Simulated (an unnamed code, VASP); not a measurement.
# MoS2 in two plane-wave programs

Wanted: the spread between two codes on one cell, functional and k mesh. The cell is taken from a series of runs on this material, whose earlier steps may have relaxed, scaled, displaced or heated it; both programs get it as it stands.

Program: the unnamed code. Level of theory: plane waves, with VASP 6.6.1 beside it; PBEsol. Results are calculated unless marked as measured.

**1. Set-up**

The cell holds 9 atoms: 3 Mo and 6 S. Cell: a = 5.391 Å, b = 5.391 Å, c = 29.504 Å, α = 90.0°, β = 90.0°, γ = 60.0°. It derives from MoS2. Vacuum lies along c.

**2. VASP: single point, PBEsol**

A single point takes one fixed geometry, so differences don't come from the geometry; what else differs is listed under the comparison.

Lines of VASP's logs that name or quote its potential files are left out.

File INCAR:

```
SYSTEM = MoS2
PREC = Accurate
ENCUT = 400
EDIFF = 1E-06
NELM = 120
ISMEAR = 1
SIGMA = 0.2
LREAL = .FALSE.
ALGO = Normal
GGA = PS
NBANDS = 48
LASPH = .TRUE.
LORBIT = 11
LWAVE = .FALSE.
LCHARG = .FALSE.
ISIF = 2
LDIPOL = .TRUE.
IDIPOL = 3
DIPOL = 0.5 0.5 0.661
LVHAR = .TRUE.
GGA_COMPAT = .FALSE.
NELMDL = -8
KPAR = 2
```

File POSCAR:

```
MoS2
1.0
    0.0000000001     -5.3914331090      0.0000000000
   -4.6691180352     -2.6957165546      0.0000000000
    0.0000000000      0.0000000000    -29.5040000000
Mo S
3 6
Direct
    0.3333336391      0.3333329720      0.6610629067
    0.0481891878      0.9036218746      0.6610629067
    0.6184780904      0.7630440694      0.6610629067
    0.3450303818      0.6549693566      0.6040229517
    0.9883036629      0.3333329720      0.6118801912
    0.6666667665      0.0116965874      0.6040229517
    0.6783636153      0.3333329720      0.7102456222
    0.3216368963      0.0116965874      0.7181028617
    0.0000005117      0.6549693566      0.7181028617
```

File KPOINTS:

```
Automatic mesh
0
Gamma
9 9 1
0 0 0
```

The projector-augmented-wave data sets are Mo_sv and S (PBE family, release 64).

The run is started by

```bash
$ mpirun -np 2 vasp_std
```

Numbers of over 12 decimals in the logs are rounded to 6 here.

What it wrote:

```text
[banner, memory and clock lines left out]
running    2 mpi-ranks, on    1 nodes
 distrk:  each k-point on    1 cores,    2 groups
 distr:  one band on    1 cores,    1 groups

 POSCAR found type information on POSCAR MoS
 POSCAR found :  2 types and       9 ions
|                                                                             |
|               ----> ADVICE to this user running VASP <----                  |
|                                                                             |
|     You enforced a specific xc type in the INCAR file but a different       |
|     [... a line on the potential file left out ...]
|     I HOPE YOU KNOW WHAT YOU ARE DOING!                                     |
|                                                                             |

 LDA part: xc-table for (Slater+PW92), standard interpolation
 POSCAR, INCAR and KPOINTS ok, starting setup
 FFT: planning ... GRIDC
 FFT: planning ... GRID_SOFT
 FFT: planning ... GRID
 WAVECAR not read
 entering main loop
       N       E                     dE             d eps       ncg     rms          rms(c)
DAV:   1     0.578198847501E+03    0.57820E+03   -0.33930E+04  3200   0.101E+03
DAV:   2    -0.251540150227E+01   -0.58071E+03   -0.56611E+03  3336   0.254E+02
DAV:   3    -0.689273623095E+02   -0.66412E+02   -0.65447E+02  2816   0.817E+01
DAV:   4    -0.709409194272E+02   -0.20136E+01   -0.19820E+01  3104   0.150E+01
DAV:   5    -0.709985130640E+02   -0.57594E-01   -0.57418E-01  3088   0.241E+00
DAV:   6    -0.710003163137E+02   -0.18032E-02   -0.18013E-02  3224   0.421E-01
DAV:   7    -0.710004049581E+02   -0.88644E-04   -0.88613E-04  3344   0.786E-02
DAV:   8    -0.710004072052E+02   -0.22470E-05   -0.22456E-05  2736   0.104E-02    0.450E+01
DAV:   9    -0.681046999708E+02    0.28957E+01   -0.23440E+01  2656   0.233E+01    0.165E+01
DAV:  10    -0.680809342320E+02    0.23766E-01   -0.16953E+01  2672   0.191E+01    0.116E+01
DAV:  11    -0.668480834746E+02    0.12329E+01   -0.42362E+00  2584   0.105E+01    0.469E+00
DAV:  12    -0.668654800189E+02   -0.17397E-01   -0.98974E-01  3032   0.447E+00    0.245E+00
DAV:  13    -0.668330593073E+02    0.32421E-01   -0.24930E-01  2880   0.297E+00    0.163E+00
DAV:  14    -0.668103782499E+02    0.22681E-01   -0.11801E-01  2824   0.164E+00    0.524E-01
[...]
DAV:  24    -0.668091217561E+02   -0.41187E-04   -0.56062E-07  1936   0.298E-03    0.359E-03
DAV:  25    -0.668091535548E+02   -0.31799E-04   -0.12312E-06  2024   0.226E-03    0.168E-03
DAV:  26    -0.668091720332E+02   -0.18478E-04   -0.46580E-07  1912   0.176E-03    0.700E-04
DAV:  27    -0.668091821415E+02   -0.10108E-04   -0.24203E-07  1760   0.124E-03    0.102E-03
DAV:  28    -0.668091898809E+02   -0.77395E-05   -0.30829E-07  1912   0.107E-03    0.714E-04
DAV:  29    -0.668091913166E+02   -0.14357E-05   -0.39662E-08  1760   0.509E-04    0.401E-04
DAV:  30    -0.668091934915E+02   -0.21749E-05   -0.58059E-08  1752   0.564E-04    0.243E-04
DAV:  31    -0.668091936514E+02   -0.15989E-06   -0.11730E-08  1616   0.308E-04
   1 F= -.66809194E+02 E0= -.66814887E+02  d E =0.170791E-01
```

From OUTCAR (step 2):

```text
ion  position               nearest neighbor table
   1  0.333  0.333  0.661-   7 2.36   5 2.36   4 2.44   9 2.44   6 2.44   8 2.44   2 2.66   3 2.66
                             3 3.36   2 3.36   2 3.36   3 3.36
   2  0.048  0.904  0.661-   4 2.25   9 2.25   6 2.49   8 2.49   7 2.61   5 2.61   1 2.66   3 2.77
                             3 2.77   1 3.36   1 3.36
   3  0.618  0.763  0.661-   8 2.25   6 2.25   9 2.49   4 2.49   5 2.61   7 2.61   1 2.66   2 2.77
                             2 2.77   1 3.36   1 3.36
   4  0.345  0.655  0.604-   2 2.25   1 2.44   3 2.49
   5  0.988  0.333  0.612-   1 2.36   3 2.61   2 2.61
   6  0.667  0.012  0.604-   3 2.25   1 2.44   2 2.49
   7  0.678  0.333  0.710-   1 2.36   2 2.61   3 2.61
   8  0.322  0.012  0.718-   3 2.25   1 2.44   2 2.49
   9  0.000  0.655  0.718-   2 2.25   1 2.44   3 2.49

  LATTYP: Found a hexagonal cell.
 ALAT       =     5.3914331091
 C/A-ratio  =     5.4723854313

 Subroutine GETGRP returns: Found  4 space group operations
 (whereof  1 operations were pure point group operations)

The static configuration has the point symmetry C_1 .
 The point group associated with its full space group is C_2h.

 Found     25 irreducible k-points:

   k-points           NKPTS =     25   k-points in BZ     NKDIM =     25   number of bands    NBANDS=     48

   dimension x,y,z NGX =    36 NGY =   36 NGZ =  192
   dimension x,y,z NGXF=    72 NGYF=   72 NGZF=  384

   ENCUT  =  400.0 eV  29.40 Ry    5.42 a.u.   8.79  8.79 48.11*2*pi/ulx,y,z

   NELECT =      78.0000    total number of electrons

 k-points in reciprocal lattice and weights: Automatic mesh
   0.00000000  0.00000000  0.00000000       0.012
   0.11111111 -0.00000000  0.00000000       0.049
   0.00000000  0.11111111  0.00000000       0.025
   0.22222222 -0.00000000  0.00000000       0.049
   0.00000000  0.22222222  0.00000000       0.025
   0.33333333 -0.00000000  0.00000000       0.049
   0.00000000  0.33333333  0.00000000       0.025
   0.44444444 -0.00000000  0.00000000       0.049
   0.00000000  0.44444444  0.00000000       0.025
[...]
-0.22222222  0.33333333  0.00000000       0.049
  -0.33333333  0.33333333  0.00000000       0.025

 dipolmoment           0.000000      0.000000     -0.000002 electrons x Angstroem

 average (electrostatic) potential at core
       1 -84.6752       2 -84.2011       3 -84.2011       4 -94.5440       5 -93.9486
       6 -94.5440       7 -93.9486       8 -94.5441       9 -94.5441

 E-fermi :  -2.3368

 k-point     1 :       0.0000    0.0000    0.0000
  band No.  band energies     occupation
    ...
     35      -4.2232      2.00000
     36      -3.7045      2.00000
     37      -3.1590      2.00000
     38      -2.7498      2.01290
     39      -2.5666      2.06896
     40      -2.1156     -0.06584
     41      -2.0278     -0.05120
     42      -1.5262     -0.00000
     43      -1.3615     -0.00000
     44      -0.6958     -0.00000
    ...

 k-point     2 :       0.1111   -0.0000    0.0000
  band No.  band energies     occupation
    ...
     35      -4.2332      2.00000
     36      -3.7485      2.00000
     37      -3.3619      2.00000
     38      -2.8846      2.00075
     39      -2.6601      2.04465
     40      -2.1239     -0.06124
     41      -1.9382     -0.01634
     42      -1.5719     -0.00000
     43      -1.2547     -0.00000
     44      -0.5854     -0.00000
    ...

 k-point     3 :       0.0000    0.1111    0.0000
  band No.  band energies     occupation
    ...
     35      -4.3298      2.00000
     36      -3.7555      2.00000
     37      -3.2300      2.00000
     38      -3.0158      2.00002
     39      -2.5320      2.04482
     40      -2.0871     -0.07075
     41      -1.8782     -0.00555
     42      -1.4741     -0.00000
     43      -1.4165     -0.00000
     44      -0.5724     -0.00000
    ...

  Total        8.3543930      6.4277453     -1.4946897      0.0000000     -4.5352402      0.0000000
  in kB       18.0221048     13.8659386     -3.2243460      0.0000000     -9.7834247      0.0000000
  external PRESSURE =       9.5545658 kB  Pullay stress =       0.0000000 kB

  energy-cutoff  :      400.00
  volume of cell :      742.71
      direct lattice vectors                 reciprocal lattice vectors
     0.000000000 -5.391433109  0.000000000     0.107086605 -0.185479441  0.000000000
    -4.669118035 -2.695716555  0.000000000    -0.214173211 -0.000000000  0.000000000
     0.000000000  0.000000000-29.504000000     0.000000000  0.000000000 -0.033893709

 POSITION                                       TOTAL-FORCE (eV/Angst)
 -----------------------------------------------------------------------------------
     -1.55637     -2.69572    -19.50400         0.000000      0.000000      0.000000
     -4.21912     -2.69572    -19.50400        -5.064429     -0.000000      0.000000
     -3.56274     -5.39143    -19.50400         5.064429      0.000000      0.000000
     -3.05813     -3.62582    -17.82109         0.161274     -0.771833      0.007915
     -1.55637     -6.22694    -18.05291        -0.000000      0.228344     -0.416657
     -0.05461     -3.62582    -17.82109        -0.161274     -0.771833      0.007915
     -1.55637     -4.55592    -20.95509         0.000000     -0.228344      0.416657
     -0.05461     -1.76561    -21.18691        -0.161274      0.771833     -0.007915
     -3.05813     -1.76561    -21.18691         0.161274      0.771833     -0.007915
 -----------------------------------------------------------------------------------
    total drift:                                0.000000      0.000004      0.000400

  FREE ENERGIE OF THE ION-ELECTRON SYSTEM (eV)
  ---------------------------------------------------
  free  energy   TOTEN  =       -66.8091936514 eV

  energy  without entropy=      -66.8262727941  energy(sigma->0) =      -66.81488670

 vacuum level on the upper side and lower side of the slab         2.729         2.729

 total charge
# of ion       s       p       d       tot
------------------------------------------
    1        2.326   6.250   3.947  12.523
    2        2.317   6.234   4.084  12.635
    3        2.317   6.234   4.084  12.635
    4        1.367   2.311   0.000   3.678
    5        1.357   2.314   0.000   3.671
    6        1.367   2.311   0.000   3.678
    7        1.357   2.314   0.000   3.671
    8        1.367   2.311   0.000   3.678
    9        1.367   2.311   0.000   3.678
--------------------------------------------------
tot         15.141  32.589  12.114  59.844

[... 3 further parts left out ...]
```

This run has no spin polarisation, so a moment on Mo, if there is one, isn't seen. The gap is under twice the smearing width, so the edge states are partly filled and the run can't tell a small gap from a semimetal. Methfessel-Paxton smearing is not meant for a cell with a gap.

(Continued in part 2 of 2.)

[Lines on the potential files, build, host, timing and source positions are cut from VASP's logs without a mark.]

[Logs are printed without paths, hosts, clocks, repeated set-up lines and the standing remarks that a program may print on its own settings, such as how far it seeks lower states.]

[Hosts, paths, dates, database ids (printed as entryN), source tags and the programs' standing remarks are cut or masked in the printed files.]

[VASP runs that did not converge can be left out without a line of their own.]
